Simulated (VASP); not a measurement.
Calculation: LDA (Ceperley-Alder, Perdew-Zunger), VASP's LDA PAW potentials (set 64) (plane waves; VASP 6.6.1).

VASP input:

### KPOINTS
```
Automatic mesh
0
Gamma
7 7 11
0 0 0
```

INCAR:
```
SYSTEM = MnO2
PREC = Accurate
ENCUT = 620
EDIFF = 1E-6
NELM = 100
ALGO = Normal
LREAL = .FALSE.
LASPH = .TRUE.
ISMEAR = 1
SIGMA = 0.1
LMAXMIX = 4
ISPIN = 2
MAGMOM = 2.1 -2.1 -0.0 0.0 0.0 -0.0
LORBIT = 10
LWAVE = .FALSE.
LCHARG = .FALSE.
IBRION = 2
ISIF = 3
NSW = 40
EDIFFG = -0.02
PSTRESS = 200
```

**POSCAR**
```
MnO2
1
    4.2338906083     0.0000000000     0.0000000000
   -0.0000000000     4.2338906083     0.0000000000
    0.0000000000     0.0000000000     2.7313479676
Mn O
2 4
Direct
  0.0000000000   0.0000000000   0.0000000000
  0.5000000000   0.5000000000   0.5000000000
  0.3001813790   0.3001813790   0.0000000000
  0.8001813790   0.1998186210   0.5000000000
  0.1998186210   0.8001813790   0.5000000000
  0.6998186210   0.6998186210   0.0000000000
```

POTCAR, in this order: Mn_pv O (LDA.64 set). Program: vasp_std.

Question: What does the run give for the energy per atom (σ→0), cell moment, pressure, band gap (on the k-mesh)?

Answer: 
The energy per atom (σ→0) comes out as -8.846 eV/atom (without the PV term, which PSTRESS adds to F and E0 in the last line of OSZICAR) and the cell moment is 0.00 μB. The band gap (on the k-mesh) is none (metal, semimetal or under 0.01 eV) and the pressure is 201.5 kbar.

OSZICAR:
```
...
DAV:  11    -0.530750296545E+02    0.43682E-02   -0.19380E-02  8776   0.200E+00    0.683E-01
DAV:  12    -0.530736965269E+02    0.13331E-02   -0.10865E-02  8614   0.159E+00    0.315E-01
DAV:  13    -0.530737777382E+02   -0.81211E-04   -0.91633E-04  7560   0.244E-01    0.710E-02
DAV:  14    -0.530737718295E+02    0.59088E-05   -0.10743E-04  9122   0.741E-02    0.427E-02
DAV:  15    -0.530737669421E+02    0.48873E-05   -0.25342E-05  9326   0.706E-02    0.157E-02
DAV:  16    -0.530737680775E+02   -0.11354E-05   -0.65413E-06  7568   0.259E-02    0.559E-03
DAV:  17    -0.530737680081E+02    0.69426E-07   -0.42919E-07  3600   0.914E-03
   1 F= -.46961875E+02 E0= -.46961772E+02  d E =-.469619E+02  mag=    -0.0000
```

The compound is MnO2 in the rutile structure. It was relaxed first under an external pressure of 20 GPa.
